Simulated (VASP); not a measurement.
# LaAs (F-43m) in VASP: notebook, part 2 of 2

VASP 6.6.1.

## (4) Single point, PBE (39.45 Å³/atom)

Input file INCAR:

```
SYSTEM = LaAs
PREC = Accurate
ENCUT = 500
EDIFF = 1E-6
ISMEAR = 0
SIGMA = 0.05
LREAL = .FALSE.
LASPH = .TRUE.
NELM = 200
ALGO = Normal
ISIF = 2
LWAVE = .FALSE.
LCHARG = .TRUE.
GGA = PE
LELF = .TRUE.
LVHAR = .TRUE.
NBANDS = 15
GGA_COMPAT = .FALSE.
LMAXMIX = 6
```

Input file KPOINTS:

```
Automatic mesh
0
G
  10 10 10
  0 0 0
```

Input file POSCAR:

```
LaAs
1.0
    0.0000000000      3.4041652813      3.4041652813
    3.4041652813      0.0000000000      3.4041652813
    3.4041652813      3.4041652813      0.0000000000
La As
1 1
Direct
    0.0000000000      0.0000000000      0.0000000000
    0.2500000000      0.2500000000      0.2500000000
```

Potentials or basis: VASP PAW PBE potentials, release 64 (La, As).

The run is started by

```bash
$ cat potpaw_PBE.64/La/POTCAR potpaw_PBE.64/As/POTCAR > POTCAR
$ mpirun -np 1 vasp_std > vasp.out
```

OUTCAR:

```text
SYSTEM = LaAs
   PREC = Accurate
   ENCUT = 500
   EDIFF = 1E-6
   ISMEAR = 0
   LREAL = .FALSE.
   LASPH = .TRUE.
   NELM = 200
   ISIF = 2
   GGA = PE

 ion  position               nearest neighbor table
   1  0.000  0.000  0.000-   2 2.95   2 2.95   2 2.95   2 2.95
   2  0.250  0.250  0.250-   1 2.95   1 2.95   1 2.95   1 2.95

  LATTYP: Found a face centered cubic cell.
 ALAT       =     6.8083305626

  Lattice vectors:

 A1 = (   0.0000000000,   3.4041652813,   3.4041652813)
 A2 = (   3.4041652813,   0.0000000000,   3.4041652813)
 A3 = (   3.4041652813,   3.4041652813,   0.0000000000)

Analysis of symmetry for initial positions (statically):
=====================================================================
 Subroutine PRICEL returns:
 Original cell was already a primitive cell.

 Routine SETGRP: Setting up the symmetry group for a
 face centered cubic supercell.

 Subroutine GETGRP returns: Found 24 space group operations
 (whereof 24 operations were pure point group operations)
 out of a pool of 48 trial point group operations.

The static configuration has the point symmetry T_d .

Analysis of symmetry for dynamics (positions and initial velocities):
=====================================================================
 Subroutine PRICEL returns:
 Original cell was already a primitive cell.

 Routine SETGRP: Setting up the symmetry group for a
 face centered cubic supercell.

 Subroutine GETGRP returns: Found 24 space group operations
 (whereof 24 operations were pure point group operations)
 out of a pool of 48 trial point group operations.

The dynamic configuration has the point symmetry T_d .

 Subroutine INISYM returns: Found 24 space group operations
 (whereof 24 operations are pure point group operations),
 and found     1 'primitive' translations

----------------------------------------------------------------------------------------

                                     Primitive cell

  volume of cell :      78.8973

  direct lattice vectors                    reciprocal lattice vectors
     0.000000000  3.404165281  3.404165281    -0.146878885  0.146878885  0.146878885
     3.404165281  0.000000000  3.404165281     0.146878885 -0.146878885  0.146878885
     3.404165281  3.404165281  0.000000000     0.146878885  0.146878885 -0.146878885

  length of vectors
     4.814216709  4.814216709  4.814216709     0.254401691  0.254401691  0.254401691

  position of ions in fractional coordinates (direct lattice)
     0.000000000  0.000000000  0.000000000
     0.250000000  0.250000000  0.250000000

  ion indices of the primitive-cell ions
   primitive index   ion index
                 1           1
                 2           2

----------------------------------------------------------------------------------------

 KPOINTS: Automatic mesh

Automatic generation of k-mesh.
 Grid dimensions read from file:
 generate k-points for:   10   10   10

 Generating k-lattice:

  Cartesian coordinates                     Fractional coordinates (reciprocal lattice)
    -0.014687888  0.014687888  0.014687888     0.100000000  0.000000000  0.000000000
     0.014687888 -0.014687888  0.014687888     0.000000000  0.100000000  0.000000000
     0.014687888  0.014687888 -0.014687888     0.000000000  0.000000000  0.100000000

  Length of vectors
     0.025440169  0.025440169  0.025440169

  Shift w.r.t. Gamma in fractional coordinates (k-lattice)
     0.000000000  0.000000000  0.000000000

 Subroutine IBZKPT returns following result:
 ===========================================

 Found     47 irreducible k-points:

 Following reciprocal coordinates:
            Coordinates               Weight
  0.000000  0.000000  0.000000      1.000000
  0.100000  0.000000  0.000000      8.000000
  0.200000  0.000000  0.000000      8.000000
  0.300000  0.000000  0.000000      8.000000
  0.400000  0.000000  0.000000      8.000000
  0.500000  0.000000  0.000000      4.000000
[... 16 lines left out ...]
  0.300000  0.300000  0.000000      6.000000
  0.400000  0.300000  0.000000     24.000000
 [... further k-points ...]
   k-points           NKPTS =     47   k-points in BZ     NKDIM =     47   number of bands    NBANDS=     15
   number of dos      NEDOS =    301   number of ions     NIONS =      2
   total plane-waves  NPLWV =  46656
   dimension x,y,z NGX =    36 NGY =   36 NGZ =   36
   dimension x,y,z NGXF=    72 NGYF=   72 NGZF=   72
   ions per type =               1   1
   NGX,Y,Z   is equivalent  to a cutoff of  12.43, 12.43, 12.43 a.u.
   NGXF,Y,Z  is equivalent  to a cutoff of  24.86, 24.86, 24.86 a.u.
 SYSTEM =  LaAs
   PREC   = accura    normal or accurate (medium, high low for compatibility)
   ISTART =      0    job   : 0-new  1-cont  2-samecut
   ICHARG =      2    charge: 1-file 2-atom 10-const
   ISPIN  =      1    spin polarized calculation?
   LNONCOLLINEAR =      F non collinear calculations
   LSORBIT =      F    spin-orbit coupling
   LASPH  =      T    aspherical Exc in radial PAW
   ENCUT  =  500.0 eV  36.75 Ry    6.06 a.u.   8.78  8.78  8.78*2*pi/ulx,y,z
   NELM   =    200;   NELMIN=  2; NELMDL= -5     # of ELM steps
   EDIFF  = 0.1E-05   stopping-criterion for ELM
   LREAL  =      F    real-space projection
   EDIFFG = 0.1E-04   stopping-criterion for IOM
   NSW    =      0    number of steps for IOM
   IBRION =     -1    ionic relax: 0-MD 1-quasi-New 2-CG
   NFREE  =      0    steps in history (QN), initial steepest desc. (CG)
   ISIF   =      2    stress and relaxation
   ISYM   =      2    0-nonsym 1-usesym 2-fastsym
   POTIM  = 0.5000    time-step for ionic-motion
   TEBEG  =    0.0;   TEEND  =   0.0 temperature during run
   PSTRESS=    0.0 pullay stress
   NELECT =      16.0000    total number of electrons
   NUPDOWN=      -1.0000    fix difference up-down
   EMIN   =  10.00;   EMAX   =-10.00  energy-range for DOS
   EFERMI =   0.00;   METHOD = LEGACY
   ISMEAR =     0;   SIGMA  =   0.05  broadening in eV -4-tet -1-fermi 0-gaus
   EFERMI_NEDOS =   21; number of points for ismear=-14 and -15
   IALGO  =     38    algorithm
   IMIX   =      4    mixing-type and parameters
     AMIX     =   0.40;   BMIX     =  1.00
     AMIX_MAG =   1.60;   BMIX_MAG =  1.00
  volume/ion in A,a.u.               =      39.45       266.21
  Fermi-wavevector in a.u.,A,eV,Ry     =   0.961821  1.817578 12.586741  0.925099
  Thomas-Fermi vector in A             =   2.091226
   LORBIT       =      0    0 simple, 1 ext, 2 COOP (PROOUT), +10 PAW based schemes
   GGA     = PE    functional components
   LHFCALC =     F    Hartree Fock is set to
   AEXX    =    0.0000 exact exchange contribution
   IVDW    =     0    specifies the selected vdW correction
   LEPSILON=     F    determine dielectric tensor
   LRPA    =     F    only Hartree local field effects (RPA)
 non-spin polarized calculation
 Gauss-broadening in eV      SIGMA  =   0.05
  energy-cutoff  :      500.00
  volume of cell :       78.90
 maximum number of plane-waves:      2044
   NGX = 17   NGY = 17   NGZ = 17

 number of electron      15.9999998 magnetization

 Free energy of the ion-electron system (eV)
  ---------------------------------------------------
  ext. energy  EPLUGINS =         0.00000000
  ---------------------------------------------------
  free energy    TOTEN  =       -11.72835404 eV

  energy without entropy =      -11.72835404  energy(sigma->0) =      -11.72835404

 E-fermi :   3.4458     XC(G=0):  -8.0878

 val. band max:        3.2038732689   @ k =  -0.3000   0.5000   0.2000
 cond. band min:       4.6522840701   @ k =  -0.3000   0.5000   0.2000
 fundamental gap:      1.4484108011
 Fermi energy:         3.4458332443

 k-point     1 :       0.0000    0.0000    0.0000
  band No.  band energies     occupation
      1     -28.9160      2.00000
      2     -12.5821      2.00000
      3     -12.5821      2.00000
      4     -12.5821      2.00000
      5      -5.7849      2.00000
      6       2.0590      2.00000
      7       2.0590      2.00000
      8       2.0590      2.00000
      9       4.7678      0.00000
     10       5.8129      0.00000
     11       5.8129      0.00000
     12       5.8129      0.00000
     13       5.9570      0.00000
     14       5.9570      0.00000
     15       5.9570      0.00000
[... 397 lines left out ...]
 k-point    24 :       0.4000    0.3000    0.0000
  band No.  band energies     occupation
      1     -28.9044      2.00000
      2     -12.7980      2.00000
      3     -12.6442      2.00000
      4     -12.6379      2.00000
      5      -5.2604      2.00000
      6       1.4612      2.00000
      7       2.8136      2.00000
      8       2.8438      2.00000
      9       4.8054      0.00000
     10       5.6800      0.00000
     11       5.7669      0.00000
     12       5.8481      0.00000
     13       5.8622      0.00000
     14       5.9637      0.00000
     15       6.0101      0.00000

 [... further k-points ...]
[... 5 lines left out ...]
  --------------------------------------------------------------------------------------
  -------------------------------------------------------------------------------------
  Total       -0.0009108     -0.0009108     -0.0009108     -0.0000000     -0.0000000     -0.0000000
  in kB       -0.0184951     -0.0184951     -0.0184951     -0.0000000     -0.0000000     -0.0000000
  external PRESSURE =      -0.0184951 kB  Pullay stress =       0.0000000 kB

 VOLUME and BASIS-vectors are now :
 -----------------------------------------------------------------------------
  energy-cutoff  :      500.00
  volume of cell :       78.90
      direct lattice vectors                 reciprocal lattice vectors
     0.000000000  3.404165281  3.404165281    -0.146878885  0.146878885  0.146878885
     3.404165281  0.000000000  3.404165281     0.146878885 -0.146878885  0.146878885
     3.404165281  3.404165281  0.000000000     0.146878885  0.146878885 -0.146878885

 POSITION                                       TOTAL-FORCE (eV/Angst)
 -----------------------------------------------------------------------------------
      0.00000      0.00000      0.00000        -0.000000     -0.000000     -0.000000
      1.70208      1.70208      1.70208         0.000000      0.000000      0.000000
 -----------------------------------------------------------------------------------
    total drift:                                0.000000      0.000000      0.000000

  FREE ENERGIE OF THE ION-ELECTRON SYSTEM (eV)
  ---------------------------------------------------
  free  energy   TOTEN  =       -11.7283540446 eV

  energy  without entropy=      -11.7283540446  energy(sigma->0) =      -11.72835404
```

OSZICAR:

```text
N       E                     dE             d eps       ncg     rms          rms(c)
DAV:   1     0.140712374025E+03    0.14071E+03   -0.53935E+03  1418   0.117E+03
DAV:   2     0.440559487561E+01   -0.13631E+03   -0.12584E+03  1838   0.182E+02
DAV:   3    -0.116317385376E+02   -0.16037E+02   -0.15727E+02  2027   0.106E+02
DAV:   4    -0.123854925238E+02   -0.75375E+00   -0.75160E+00  2598   0.179E+01
DAV:   5    -0.124081593941E+02   -0.22667E-01   -0.22660E-01  1886   0.286E+00    0.397E+00
DAV:   6    -0.117722916776E+02    0.63587E+00   -0.18991E+00  2129   0.553E+00    0.223E+00
DAV:   7    -0.117141399568E+02    0.58152E-01   -0.30842E-01  2480   0.285E+00    0.107E+00
DAV:   8    -0.117261840581E+02   -0.12044E-01   -0.57361E-02  2468   0.213E+00    0.320E-01
DAV:   9    -0.117284096415E+02   -0.22256E-02   -0.14595E-02  2757   0.123E+00    0.139E-01
DAV:  10    -0.117281263821E+02    0.28326E-03   -0.26727E-03  2201   0.338E-01    0.717E-02
DAV:  11    -0.117283394847E+02   -0.21310E-03   -0.34430E-04  1879   0.103E-01    0.976E-03
DAV:  12    -0.117283506119E+02   -0.11127E-04   -0.27806E-05  2067   0.346E-02    0.474E-03
DAV:  13    -0.117283540397E+02   -0.34278E-05   -0.11487E-05  2325   0.248E-02    0.218E-03
DAV:  14    -0.117283540446E+02   -0.48894E-08   -0.95363E-07  1594   0.119E-02
   1 F= -.11728354E+02 E0= -.11728354E+02  d E =-.257402E-13
```

stdout:

```text
POSCAR found type information on POSCAR LaAs
 POSCAR found :  2 types and       2 ions
 scaLAPACK will be used
 LDA part: xc-table for (Slater+PW92), standard interpolation
 POSCAR, INCAR and KPOINTS ok, starting setup
 FFT: planning ... GRIDC
 FFT: planning ... GRID_SOFT
 FFT: planning ... GRID
 WAVECAR not read
 entering main loop
```

It took 78 s on 1 thread of Intel Xeon 8481C, shared host; peak memory 0.25 GiB.

What came out:

| Property | Result |
| --- | --- |
| Free energy | -11.7284 eV |
| Pressure | 0.0 GPa |
| Band gap on the k mesh | 1.45 eV |

Caveat: spin-orbit coupling is left out, which moves the levels of the heavy elements. A k mesh can miss the band edges.

## (5) The runs side by side

```tsv
cell	smearing	gap on the mesh (eV)	pressure (GPa)
a = 4.814 Å, angles 60.0°, 2 atoms	tetrahedron	1.45	0.0
a = 4.817 Å, angles 60.0°, 2 atoms	gaussian 0.05 eV	1.45	-0.1
a = 4.814 Å, angles 60.0°, 2 atoms	gaussian 0.05 eV	1.45	0.0
```

Alike in all rows: task single point; level PBE; potentials or basis VASP PAW PBE potentials, release 64 (La, As); no spin polarisation; k mesh 10 × 10 × 10; cutoff (eV) 500.

Caveats: spin-orbit coupling is left out, which moves the levels of the heavy elements.

Absolute energies hang on the potentials; compare differences alone.
